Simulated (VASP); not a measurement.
# Al2HCl (Amm2) in VASP: relaxation of the atoms with RPBE

Aim: the relaxation of the atoms of Al2HCl with RPBE.

All numbers are computed with VASP 6.6.1; they aren't measurements. Logs are shortened: lines on timing, memory, paths and dates and some standing lists are left out, and cuts for length are marked.

## 1. Starting point

The structure is orthorhombic, space group Amm2 (No. 38). Conventional cell: a = 4.161 Å, b = 3.704 Å, c = 10.010 Å, α = 90.00°, β = 90.00°, γ = 90.00°. Al (site symmetry mm2) has 3 Cl at 2.82 to 2.86 Å and 4 H at 2.85 Å as nearest neighbours. Around Al (site symmetry mm2) lie 3 H at 2.80 to 2.88 Å and 4 Cl at 2.86 Å. H (site symmetry mm2) is surrounded by 2 Cl at 2.60 Å and 7 Al at 2.80 to 2.88 Å. Cl (site symmetry mm2) is surrounded by 2 H at 2.60 Å and 7 Al at 2.82 to 2.86 Å.

The cell was built by a generator and needn't be a form met in nature.

## 2. Relaxation of the atoms, RPBE

INCAR

```
SYSTEM = Al2HCl
ALGO = Fast
EDIFF = 1E-6
EDIFFG = -0.01
ENCUT = 520
GGA = RP
IBRION = 2
ISIF = 2
ISMEAR = 0
LASPH = .TRUE.
LCHARG = .FALSE.
LREAL = .FALSE.
LWAVE = .FALSE.
NELM = 80
NSW = 40
PREC = Accurate
SIGMA = 0.05
```

KPOINTS

```
k-points
0
G
  7 8 8
  0 0 0
```

POSCAR

```
Al2HCl
1.0
    4.1614431300      0.0000000000      0.0000000000
    0.0000000000      1.8519055600      5.0051054800
    0.0000000000     -1.8519055600      5.0051054800
Al H Cl
2 1 1
Direct
    0.0000000000      0.1402642700      0.1402642700
    0.5000000000      0.8588764100      0.8588764100
    0.5000000000      0.5787154400      0.5787154400
    0.0000000000      0.4221438800      0.4221438800
```

Potentials or basis: VASP PAW PBE potentials, release 64 (Al, H, Cl).

Command:

```
> cat potpaw_PBE.64/Al/POTCAR potpaw_PBE.64/H/POTCAR potpaw_PBE.64/Cl/POTCAR > POTCAR
> mpirun -np 1 vasp_std > vasp.out
```

OUTCAR:

```text
SYSTEM = Al2HCl
   EDIFF = 1E-6
   EDIFFG = -0.01
   ENCUT = 520
   GGA = RP
   IBRION = 2
   ISIF = 2
   ISMEAR = 0
   LASPH = .TRUE.
   LREAL = .FALSE.
   NELM = 80
   NSW = 40
   PREC = Accurate

 ion  position               nearest neighbor table
   1  0.000  0.140  0.140-   4 2.82   4 2.86   4 2.86
   2  0.500  0.859  0.859-   4 2.86   4 2.86   4 2.86   4 2.86
   3  0.500  0.579  0.579-
   4  0.000  0.422  0.422-   1 2.82   2 2.86   2 2.86   2 2.86   2 2.86   1 2.86   1 2.86

  LATTYP: Found a base centered orthorhombic cell.
 ALAT       =     3.7038111200
 B/A-ratio  =     2.7026785750
 C/A-ratio  =     1.1235570592

  Lattice vectors:

 A1 = (   0.0000000000,   1.8519055600,  -5.0051054800)
 A2 = (   0.0000000000,   1.8519055600,   5.0051054800)
 A3 = (   4.1614431300,   0.0000000000,   0.0000000000)

Analysis of symmetry for initial positions (statically):
=====================================================================
 Subroutine PRICEL returns:
 Original cell was already a primitive cell.

 Routine SETGRP: Setting up the symmetry group for a
 base centered orthorhombic supercell.

 Subroutine GETGRP returns: Found  4 space group operations
 (whereof  4 operations were pure point group operations)
 out of a pool of  8 trial point group operations.

The static configuration has the point symmetry C_2v.

Analysis of symmetry for dynamics (positions and initial velocities):
=====================================================================
 Subroutine PRICEL returns:
 Original cell was already a primitive cell.

 Routine SETGRP: Setting up the symmetry group for a
 base centered orthorhombic supercell.

 Subroutine GETGRP returns: Found  4 space group operations
 (whereof  4 operations were pure point group operations)
 out of a pool of  8 trial point group operations.

The dynamic configuration has the point symmetry C_2v.

 Subroutine INISYM returns: Found  4 space group operations
 (whereof  4 operations are pure point group operations),
 and found     1 'primitive' translations

----------------------------------------------------------------------------------------

                                     Primitive cell

  volume of cell :      77.1447

  direct lattice vectors                    reciprocal lattice vectors
[... 123 lines left out ...]
 non-spin polarized calculation
 RMM-DIIS sequential band-by-band and
 Gauss-broadening in eV      SIGMA  =   0.05
  energy-cutoff  :      520.00
  volume of cell :       77.14
 maximum number of plane-waves:      2091
 NGX is ok and might be reduce to    32
   NGX = 15   NGY = 19   NGZ = 19

--------------------------------------- Ionic step        1  -------------------------------------------

 number of electron      13.9999999 magnetization

 Free energy of the ion-electron system (eV)
  ---------------------------------------------------
  ext. energy  EPLUGINS =         0.00000000
  ---------------------------------------------------
  free energy    TOTEN  =        -9.56343036 eV

  energy without entropy =       -9.56197261  energy(sigma->0) =       -9.56270148

------------------------ aborting loop because EDIFF is reached ----------------------------------------

  FORCE on cell =-STRESS in cart. coord.  units (eV):
  Direction    XX          YY          ZZ          XY          YZ          ZX
  --------------------------------------------------------------------------------------
  -------------------------------------------------------------------------------------
  Total        1.1415141     -1.2702314      1.1459647      0.0000000      0.0000000      0.0000000
  in kB       23.7075038    -26.3807658     23.7999364      0.0000000      0.0000000      0.0000000
  external PRESSURE =       7.0422248 kB  Pullay stress =       0.0000000 kB
[... 95 lines left out ...]
  FREE ENERGIE OF THE ION-ELECTRON SYSTEM (eV)
  ---------------------------------------------------
  free  energy   TOTEN  =        -9.6527073814 eV

  energy  without entropy=       -9.6516840346  energy(sigma->0) =       -9.65219571

[... ionic steps 4 to 32 ...]

--------------------------------------- Ionic step       33  -------------------------------------------

 number of electron      13.9999999 magnetization

------------------------ aborting loop because EDIFF is reached ----------------------------------------
[... 71 lines left out ...]
--------------------------------------- Ionic step       35  -------------------------------------------

 number of electron      13.9999999 magnetization

 Free energy of the ion-electron system (eV)
  ---------------------------------------------------
  ext. energy  EPLUGINS =         0.00000000
  ---------------------------------------------------
  free energy    TOTEN  =       -11.60459090 eV

  energy without entropy =      -11.60383674  energy(sigma->0) =      -11.60421382

 E-fermi :   3.8540     XC(G=0):  -8.4616

 val. band max:        3.8206222796   @ k =   0.1429   0.1250   0.0000
 cond. band min:       3.9264094535   @ k =   0.4286  -0.2500   0.1250
 fundamental gap:      0.1057871739
 Fermi energy:         3.8539852742

 k-point     1 :       0.0000    0.0000    0.0000
  band No.  band energies     occupation
      1     -12.9550      2.00000
      2      -3.0213      2.00000
      3      -2.4607      2.00000
      4      -0.8207      2.00000
      5      -0.1481      2.00000
      6       0.4548      2.00000
      7       5.0046      0.00000
      8       5.5412      0.00000
      9       6.6676      0.00000
     10       6.8962      0.00000
     11       9.1760      0.00000
[... 309 lines left out ...]
 k-point    24 :       0.4286    0.1250    0.1250
  band No.  band energies     occupation
      1     -12.8509      2.00000
      2      -3.4301      2.00000
      3      -2.6687      2.00000
      4      -0.2702      2.00000
      5      -0.0365      2.00000
      6       1.0069      2.00000
      7       2.2084      2.00000
      8       5.6808      0.00000
      9       7.0097      0.00000
     10       7.8375      0.00000
     11       8.6022      0.00000

 [... further k-points ...]

------------------------ aborting loop because EDIFF is reached ----------------------------------------

  FORCE on cell =-STRESS in cart. coord.  units (eV):
  Direction    XX          YY          ZZ          XY          YZ          ZX
  --------------------------------------------------------------------------------------
  -------------------------------------------------------------------------------------
  Total        3.1320316      1.2308176      1.5355656      0.0000000      0.0000000      0.0000000
  in kB       65.0475114     25.5622009     31.8913526      0.0000000      0.0000000      0.0000000
  external PRESSURE =      40.8336883 kB  Pullay stress =       0.0000000 kB
[... 19 lines left out ...]
  FREE ENERGIE OF THE ION-ELECTRON SYSTEM (eV)
  ---------------------------------------------------
  free  energy   TOTEN  =       -11.6045908969 eV

  energy  without entropy=      -11.6038367368  energy(sigma->0) =      -11.60421382

 reached required accuracy - stopping structural energy minimisation
```

CONTCAR:

```text
Al2HCl
   1.00000000000000
     4.1614431300000003    0.0000000000000000    0.0000000000000000
     0.0000000000000000    1.8519055600000001    5.0051054800000001
     0.0000000000000000   -1.8519055600000001    5.0051054800000001
  Al              H               Cl
     2     1     1
Direct
     0.0000000000000000    0.0628714413563813    0.0628714413563813
     0.5000000000000000    0.9067969461704185    0.9067969461704185
     0.5000000000000000    0.7478514134484503    0.7478514134484503
     0.0000000000000000    0.2824801990247571    0.2824801990247571

  0.00000000E+00  0.00000000E+00  0.00000000E+00
  0.00000000E+00  0.00000000E+00  0.00000000E+00
  0.00000000E+00  0.00000000E+00  0.00000000E+00
  0.00000000E+00  0.00000000E+00  0.00000000E+00
```

Run time: 18 min. Hardware: 1 thread of Intel Xeon Platinum 8375C at 2.90GHz (Ice Lake), shared host; peak memory 0.28 GiB.

Results:

```
Free energy                  : -11.6046 eV
Energy gained by relaxing    : 510.3 meV/atom
Ionic steps                  : 35
Pressure after relaxing      : 4.1 GPa
Largest force after relaxing : 0.005 eV/Å
Band gap on the k mesh       : none (metal or under the smearing width)
```

Forces on the atoms (eV/Å):
```
Al   0.000  0.000  0.003
Al   0.000  0.000  0.002
H    0.000  0.000 -0.001
Cl   0.000  0.000 -0.005
```

The path:
```
step  energy change (eV)  largest force (eV/Å)  pressure (GPa)
   1              0.0000                0.5400            0.70
   2             -0.0212                0.5637            0.79
   3             -0.0893                0.6272            1.07
   4             -0.2448                0.7611            1.41
   5             -0.6627                1.1019            1.40
   6             -1.3248                2.3020            3.95
   7             -1.2453                0.7560            1.70
   8             -1.3612                0.9954            2.58
   9             -1.3678                1.2470            2.86
  10             -1.4010                1.3673            3.00
  11             -1.4656                1.8225            3.52
  12             -1.5616                1.2589            2.92
  13             -1.7117                0.5102            1.22
  14             -1.7212                0.7003            0.84
  15             -1.7629                0.7710            0.70
  16             -1.8835                1.0784            1.07
  17             -1.6973                2.8815            6.89
  18             -1.9029                1.4240            1.74
  19             -1.9581                1.2772            2.46
  20             -2.0200                0.7152            4.81
  21             -2.0316                0.4745            4.60
  22             -2.0400                0.1356            4.28
  23             -2.0406                0.0781            4.27
  24             -2.0409                0.0543            4.25
  25             -2.0410                0.0264            4.20
  26             -2.0410                0.0247            4.19
  27             -2.0411                0.0187            4.17
  28             -2.0411                0.0247            4.13
  29             -2.0411                0.0193            4.12
  30             -2.0411                0.0138            4.11
  31             -2.0411                0.0193            4.09
  32             -2.0411                0.0164            4.10
  33             -2.0411                0.0165            4.10
  34             -2.0411                0.0167            4.10
  35             -2.0412                0.0045            4.08
```

Final structure:
```
Al H Cl
1.0
     4.16144    0.00000    0.00000
     0.00000    1.85191    5.00511
     0.00000   -1.85191    5.00511
Al H Cl
2 1 1
Cartesian
  0.0000 0.0000 0.6294
  2.0807 0.0000 9.0772
  2.0807 0.0000 7.4862
  0.0000 0.0000 2.8277
```

Caveat: the PAW data sets were made with another functional, which shifts forces and pressure a little.
